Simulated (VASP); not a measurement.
Calculation: PBE GGA with D3 dispersion (zero damping), VASP's PBE PAW potentials (set 64) (plane waves; VASP).

The input files of a VASP run:

**POSCAR**
```
HfS2
1
    1.7914253349    -3.1028394863     0.0000000000
    1.7914253349     3.1028394863     0.0000000000
    0.0000000000     0.0000000000     5.7992284357
Hf S
1 2
Direct
  0.0000000000   0.0000000000   1.0000000000
  0.3333330000   0.6666670000   0.2474323447
  0.6666670000   0.3333330000   0.7525676553
```

INCAR:
```
! general
SYSTEM   =  HfS2
PREC     =  Accurate
ENCUT    =  520   ! plane-wave cut-off (eV)
LREAL    =  .FALSE.   ! projection in real space or not
LASPH    =  .TRUE.

! electronic loop
EDIFF    =  1E-7   ! SCF stop (eV)
NELM     =  100
ALGO     =  Normal   ! blocked Davidson
LMAXMIX  =  6   ! l cut-off of mixed one-centre charges

! smearing
ISMEAR   =  0   ! Gaussian
SIGMA    =  0.05

! functional
GGA      =  PE   ! PBE
IVDW     =  11   ! D3, zero damping

! ions
IBRION   =  2
NSW      =  30   ! most ionic steps
ISIF     =  4   ! ions and shape, fixed volume
EDIFFG   =  -0.01   ! ionic stop

! output
LWAVE    =  .FALSE.
LCHARG   =  .FALSE.
```

KPOINTS:
```
Automatic mesh
0
Gamma
7 7 4
0 0 0
```

POTCAR, in this order: Hf_pv S (PBE.64 set). Program: vasp_std.

**Question.** Predict the energy per atom (σ→0), dispersion energy.

**Answer.** 
- energy per atom (σ→0): -7.840 eV/atom
- dispersion energy: -0.669 eV

OSZICAR:
```
...
DAV:   2    -0.228520725468E+02    0.70048E-03   -0.28197E-03  1085   0.354E-01    0.108E-01
DAV:   3    -0.228519786158E+02    0.93931E-04   -0.25083E-04  1153   0.948E-02    0.524E-02
DAV:   4    -0.228519536182E+02    0.24998E-04   -0.44005E-05  1109   0.412E-02    0.308E-02
DAV:   5    -0.228519482550E+02    0.53632E-05   -0.14319E-05  1064   0.238E-02    0.129E-02
DAV:   6    -0.228519486403E+02   -0.38529E-06   -0.14372E-06  1043   0.820E-03    0.612E-03
DAV:   7    -0.228519487585E+02   -0.11818E-06   -0.26777E-07   903   0.306E-03    0.215E-03
DAV:   8    -0.228519487615E+02   -0.30209E-08   -0.29384E-08   525   0.118E-03
   5 F= -.23521244E+02 E0= -.23521244E+02  d E =-.138384E-02
```

The compound is HfS2 in the 1T layered structure. This cell is one point of a volume scan, at 0.97 of the reference volume. Symmetry was kept, so distortions that lower it aren't found.
